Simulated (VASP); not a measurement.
Method: LDA (Ceperley-Alder, Perdew-Zunger), VASP's LDA PAW potentials (set 64) (plane waves; VASP).

The input files of a VASP run:

### INCAR
```
! general
SYSTEM  = Ca(CoSi)2
PREC    = Accurate
ENCUT   = 300
LREAL   = .FALSE.
LASPH   = .TRUE.

! electronic loop
EDIFF   = 1E-6
NELM    = 100
ALGO    = Normal
LMAXMIX = 4

! smearing
ISMEAR  = -1
SIGMA   = 0.1

! ions
ISIF    = 2

! output
LWAVE   = .FALSE.
LCHARG  = .FALSE.
```

KPOINTS:
```
Automatic mesh
0
G
  8 8 8
0 0 0
```

POSCAR:
```
Ca(CoSi)2
1
   -1.9344490000     1.9344490000     4.9367690000
    1.9344490000    -1.9344490000     4.9367690000
    1.9344490000     1.9344490000    -4.9367690000
Ca Co Si
1 2 2
Direct
  0.0000000000   0.0000000000   0.0000000000
  0.2500000000   0.7500000000   0.5000000000
  0.7500000000   0.2500000000   0.5000000000
  0.6337500000   0.6337500000   0.0000000000
  0.3662500000   0.3662500000   0.0000000000
```

POTCAR, in this order: Ca_sv Co Si (LDA.64 set). Program: vasp_std.

At this cut-off the stress carries a Pulay error, which pulls relaxed volumes low.

Question: What does the run give for the energy per atom (σ→0), pressure, largest force, band gap (on the k-mesh)?

Answer: 
| Property | Value |
|---|---|
| energy per atom (σ→0) | -6.812 eV/atom |
| band gap (on the k-mesh) | none (metal, semimetal or under 0.01 eV) |
| pressure | -5.72 GPa |
| largest force | 0.099 eV/Å |

File OSZICAR:
```
...
DAV:  10    -0.340982561753E+02    0.75155E-02   -0.41400E-02  3876   0.181E+00    0.804E-01
DAV:  11    -0.340974059974E+02    0.85018E-03   -0.94619E-03  4248   0.991E-01    0.438E-01
DAV:  12    -0.340965837237E+02    0.82227E-03   -0.18145E-03  4066   0.484E-01    0.175E-01
DAV:  13    -0.340965081580E+02    0.75566E-04   -0.21727E-04  3760   0.963E-02    0.841E-02
DAV:  14    -0.340964857695E+02    0.22389E-04   -0.33316E-05  4148   0.584E-02    0.409E-02
DAV:  15    -0.340964790485E+02    0.67209E-05   -0.38243E-05  4092   0.650E-02    0.519E-03
DAV:  16    -0.340964789871E+02    0.61431E-07   -0.21990E-06  2010   0.161E-02
   1 F= -.34096479E+02 E0= -.34057928E+02  d E =-.771012E-01
```

The structure comes from a computed database's CaCo2Si2 entry (I4/mmm); how it stands against other phases isn't given here. The cell was not relaxed at this level. The run is not spin-polarised, so no magnetic state was tried.
